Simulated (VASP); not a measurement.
Method: PBE GGA with D3 dispersion (Becke-Johnson damping), VASP's PBE PAW potentials (set 64) (plane waves; VASP).

VASP ran on this input.

### KPOINTS
```
k-points along high-symmetry lines
15
Line-mode
Reciprocal
  0.000000   0.000000   0.000000 ! GAMMA
  0.500000   0.000000   0.500000 ! X

  0.500000   0.000000   0.500000 ! X
  0.625000   0.250000   0.625000 ! U

  0.375000   0.375000   0.750000 ! K
  0.000000   0.000000   0.000000 ! GAMMA

  0.000000   0.000000   0.000000 ! GAMMA
  0.500000   0.500000   0.500000 ! L

  0.500000   0.500000   0.500000 ! L
  0.500000   0.250000   0.750000 ! W

  0.500000   0.250000   0.750000 ! W
  0.500000   0.000000   0.500000 ! X
```

File POSCAR:
```
Mg2Si
1
   -0.0000000000     3.1346918022     3.1346918022
    3.1346918022     0.0000000000     3.1346918022
    3.1346918022     3.1346918022    -0.0000000000
Mg Si
2 1
Direct
  0.2500000000   0.2500000000   0.2500000000
  0.7500000000   0.7500000000   0.7500000000
  1.0000000000   1.0000000000   0.0000000000
```

### INCAR
```
LWAVE = .FALSE.
LASPH = .TRUE.   # aspherical one-centre terms
ALGO = Normal   # blocked Davidson
SIGMA = 0.05   # width (eV)
ICHARG = 11
PREC = Accurate
LREAL = .FALSE.   # projection in real space or not
IVDW = 12
EDIFF = 1E-7
LCHARG = .FALSE.
ENCUT = 520   # plane-wave cut-off (eV)
ISMEAR = 0   # Gaussian
SYSTEM = Mg2Si
LORBIT = 11   # lm-projected
NELM = 100
GGA = PE
```

POTCAR, in this order: Mg Si (PBE.64 set). Program: vasp_std. Read from the step before: CHGCAR.

The resulting files:

File OUTCAR:
```
 ion  position               nearest neighbor table
   1  0.250  0.250  0.250-   3 2.71   3 2.71   3 2.71   3 2.71   2 3.13   2 3.13   2 3.13   2 3.13
                             2 3.13   2 3.13
   2  0.750  0.750  0.750-   3 2.71   3 2.71   3 2.71   3 2.71   1 3.13   1 3.13   1 3.13   1 3.13
                             1 3.13   1 3.13
   3  0.000  0.000  0.000-   2 2.71   2 2.71   2 2.71   1 2.71   2 2.71   1 2.71   1 2.71   1 2.71
  LATTYP: Found a face centered cubic cell.
 ALAT       =     6.2693836044
 Subroutine PRICEL returns:
 Original cell was already a primitive cell.
 Subroutine GETGRP returns: Found 48 space group operations
The static configuration has the point symmetry O_h .
The dynamic configuration has the point symmetry O_h .
 Subroutine INISYM returns: Found 48 space group operations
   k-points           NKPTS =     90   k-points in BZ     NKDIM =     90   number of bands    NBANDS=      8
   number of dos      NEDOS =    301   number of ions     NIONS =      3
   total plane-waves  NPLWV =  46656
   dimension x,y,z NGX =    36 NGY =   36 NGZ =   36
   dimension x,y,z NGXF=    72 NGYF=   72 NGZF=   72
   ions per type =               2   1
   PREC   = accura    normal or accurate (medium, high low for compatibility)
   ISTART =      0    job   : 0-new  1-cont  2-samecut
   ICHARG =     11    charge: 1-file 2-atom 10-const
   ISPIN  =      1    spin polarized calculation?
   LNONCOLLINEAR =      F non collinear calculations
...
```

OSZICAR:
```
       N       E                     dE             d eps       ncg     rms          rms(c)
DAV:   1     0.590711632127E+01    0.59071E+01   -0.28075E+03  1440   0.719E+02
DAV:   2    -0.736304450055E+01   -0.13270E+02   -0.12898E+02  1992   0.630E+01
DAV:   3    -0.770302040720E+01   -0.33998E+00   -0.29650E+00  2000   0.102E+01
DAV:   4    -0.770516376911E+01   -0.21434E-02   -0.21431E-02  2208   0.808E-01
DAV:   5    -0.770517350308E+01   -0.97340E-05   -0.97343E-05  2072   0.408E-02
DAV:   6    -0.770517357614E+01   -0.73056E-07   -0.72351E-07  2184   0.274E-03
   1 F= -.86293078E+01 E0= -.86291388E+01  d E =-.337891E-03
```

File OUTCAR:
```
 val. band max:        3.8434328047   @ k =   0.0000   0.0000   0.0000

 cond. band min:       4.0002837658   @ k =   0.5000   0.0000   0.5000



 k-point     1 :       0.0000    0.0000    0.0000
  band No.  band energies     occupation
      1      -5.4387      2.00000
      2       3.8434      1.98494
      3       3.8434      1.98494
      4       3.8434      1.98494
      5       5.9521      0.00000
      6       6.4639      0.00000
      7       6.4639      0.00000
      8       6.4639      0.00000

 k-point     2 :       0.0357    0.0000    0.0357
  band No.  band energies     occupation
      1      -5.4227      2.00000
      2       3.7275      2.00000
      3       3.7884      1.99993
      4       3.7884      1.99993
      5       6.0764      0.00000
      6       6.4144      0.00000
      7       6.5412      0.00000
      8       6.5412      0.00000

 k-point     3 :       0.0714    0.0000    0.0714
  band No.  band energies     occupation
      1      -5.3748      2.00000
      2       3.4398      2.00000
      3       3.6411      2.00000
      4       3.6411      2.00000
      5       6.2773      0.00000
      6       6.3789      0.00000
      7       6.7549      0.00000
      8       6.7549      0.00000

 k-point     4 :       0.1071    0.0000    0.1071
  band No.  band energies     occupation
      1      -5.2955      2.00000
      2       3.0695      2.00000
      3       3.4380      2.00000
      4       3.4380      2.00000
      5       6.0784      0.00000
      6       6.7166      0.00000
      7       7.0670      0.00000
      8       7.0670      0.00000

 k-point     5 :       0.1429    0.0000    0.1429
  band No.  band energies     occupation
      1      -5.1856      2.00000
      2       2.6659      2.00000
      3       3.2109      2.00000
      4       3.2109      2.00000
      5       5.8453      0.00000
      6       6.8374      0.00000
      7       7.4434      0.00000
      8       7.4434      0.00000
...
```

The density is held fixed in this step, so its total energy and stress have no physical meaning.

The compound is Mg2Si in the antifluorite structure. It was relaxed first.
